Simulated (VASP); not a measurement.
Crystal: TiBr3.

```
Ti Br
1.0
     3.24000    1.87061    6.20000
    -3.24000    1.87061    6.20000
     0.00000   -3.74123    6.20000
Ti Br
2 6
Direct
  0.33330 0.33330 0.33330
  0.66670 0.66670 0.66670
  0.26900 0.92100 0.57300
  0.57300 0.26900 0.92100
  0.92100 0.57300 0.26900
  0.07900 0.42700 0.73100
  0.42700 0.73100 0.07900
  0.73100 0.07900 0.42700
```

The cell was built by a generator and needn't be a form met in nature.

```yaml
Program: VASP 6.6.1
Task: relaxation of cell and atoms
Functional: PBE
Potentials_or_basis: VASP PAW PBE potentials, release 64 (Ti_sv, Br)
Cutoff: 520 eV
k_mesh: 3 × 3 × 3
Occupations: gaussian, width 0.15 eV
Spin: no spin polarisation
```

At the start: pressure 0.7 GPa; volume 28.18 Å³/atom.

Q: How do energy, volume and symmetry change on relaxing?

A: Over 7 steps the energy falls by 8.7 meV/atom and the volume is 29.14 Å³/atom (+3.4 %); space group R-3 (No. 148, to 0.05 Å).

The path:
```tsv
step	energy change (eV)	largest force (eV/Å)	pressure (GPa)	volume (Å³)
1	0.0000	0.1139	0.74	225.46
2	-0.0269	0.1114	-0.23	229.74
3	-0.0274	0.1443	-0.36	230.38
4	-0.0434	0.1241	-0.15	230.00
5	-0.0510	0.1175	0.13	229.47
6	-0.0569	0.0887	0.21	230.38
7	-0.0693	0.0301	0.29	233.11
```

Final structure:
```cif
data_structure
_symmetry_space_group_name_H-M 'P 1'
_symmetry_Int_Tables_number 1
_cell_length_a 7.5071
_cell_length_b 7.5071
_cell_length_c 7.5071
_cell_angle_alpha 50.642
_cell_angle_beta 50.642
_cell_angle_gamma 50.642
_cell_volume 233.11
loop_
_atom_site_label
_atom_site_type_symbol
_atom_site_fract_x
_atom_site_fract_y
_atom_site_fract_z
_atom_site_occupancy
Ti1 Ti 0.33337 0.33337 0.33337 1
Ti2 Ti 0.66663 0.66663 0.66663 1
Br1 Br 0.27186 0.92303 0.57346 1
Br2 Br 0.57346 0.27186 0.92303 1
Br3 Br 0.92303 0.57346 0.27186 1
Br4 Br 0.07697 0.42654 0.72814 1
Br5 Br 0.42654 0.72814 0.07697 1
Br6 Br 0.72814 0.07697 0.42654 1
```

Caveat: the k mesh is coarse (spacing up to 0.39 Å⁻¹), so the values aren't converged; the relaxation stopped at a loose force limit of 0.08 eV/Å, so its end isn't a converged minimum.

The PBE cell relaxation behind this (8 atoms in its input) took 2.3 min of wall time on one MPI rank of Intel Xeon 6975P-C (Granite Rapids). Command: `mpirun -np 1 vasp_std > vasp.out`. The host was shared with other jobs, which can slow a run.
